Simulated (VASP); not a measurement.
VASP runs on NiSi$_{2}$ (fluorite) share one base input (PBE GGA, plane waves, VASP's PBE PAW potentials (set 64)) and change the settings named in each case.

POSCAR:
```
NiSi2
1.0
  0.0000000000   2.7730300000   2.7697730000
  2.7641380000   0.0000000000   2.7697730000
  2.7641380000   2.7730300000   0.0000000000
Si Ni
2 1
Cartesian
  1.3820690000   1.3865150000   1.3848865000
  4.1462070000   4.1595450000   4.1546595000
  0.0401850382   0.0000000000  -0.0000000000
```

**KPOINTS**
```
Automatic
0
gamma
 9 9 9
0 0 0
```

INCAR:
```
! general
SYSTEM   =  NiSi2
PREC     =  Accurate
ENCUT    =  400   ! plane-wave cut-off (eV)
LREAL    =  .False.
LASPH    =  .True.   ! aspherical one-centre terms

! electronic loop
EDIFF    =  1E-6   ! SCF stop (eV)
NELM     =  100   ! most electronic steps
ALGO     =  Normal
LMAXMIX  =  4   ! l cut-off of mixed one-centre charges

! smearing
ISMEAR   =  1
SIGMA    =  0.1   ! width (eV)

! functional
GGA      =  PE

! ions
ISIF     =  2

! output
LWAVE    =  .False.
LCHARG   =  .False.
```

POTCAR, in this order: Si Ni (PBE.64 set). Program: vasp_std.

```csv
change,E(σ→0) (eV/atom),pressure (GPa),largest force (eV/Å),−TS (eV)
base run,-5.7767,-6.35,0.306,0.0007
"LDAU = .TRUE., LDAUJ = 0 0, LDAUL = -1 2, LDAUTYPE = 2, LDAUU = 0 1.0",-5.5612,___,___,0.0008
"LDAU = .TRUE., LDAUJ = 0 0, LDAUL = -1 2, LDAUTYPE = 2, LDAUU = 0 2.0",-5.3515,-7.80,0.286,0.0010
"LDAU = .TRUE., LDAUJ = 0 0, LDAUL = -1 2, LDAUTYPE = 2, LDAUU = 0 3.0",-5.1480,-8.59,0.275,0.0008
"LDAU = .TRUE., LDAUJ = 0 0, LDAUL = -1 2, LDAUTYPE = 2, LDAUU = 0 4.0",-4.9511,-9.48,0.263,0.0000
"LDAU = .TRUE., LDAUJ = 0 0, LDAUL = -1 2, LDAUTYPE = 2, LDAUU = 0 5.0",-4.7613,-10.35,0.249,-0.0009
"LDAU = .TRUE., LDAUJ = 0 0, LDAUL = -1 2, LDAUTYPE = 2, LDAUU = 0 6.0",-4.5792,-11.49,0.235,-0.0017
"LDAU = .TRUE., LDAUJ = 0 0, LDAUL = -1 2, LDAUTYPE = 2, LDAUU = 0 8.0",-4.2410,-13.51,0.204,-0.0008
"LDAU = .TRUE., LDAUJ = 0 0, LDAUL = -1 2, LDAUTYPE = 2, LDAUU = 0 5.0, LMAXMIX = 2",-4.7613,-10.35,0.249,-0.0009
```

### Question
What belongs in the gaps?

### Answer

- LDAU = .TRUE., LDAUJ = 0 0, LDAUL = -1 2, LDAUTYPE = 2, LDAUU = 0 1.0, pressure (GPa): -7.06
- LDAU = .TRUE., LDAUJ = 0 0, LDAUL = -1 2, LDAUTYPE = 2, LDAUU = 0 1.0, largest force (eV/Å): 0.296

Energies of different potentials or functionals have different zeros.

Left out are runs that ran out of time, are held back, or changed the cell or the kind of run, fixed moments of cells without a moment, rows past the twelfth, gaps on odd meshes, pressures of charged cells and columns that move by less than the noise.

The compound is NiSi2 in the fluorite structure. The cell was not relaxed at this level, it is distorted from the ideal structure. The run is not spin-polarised, so no magnetic state was tried.
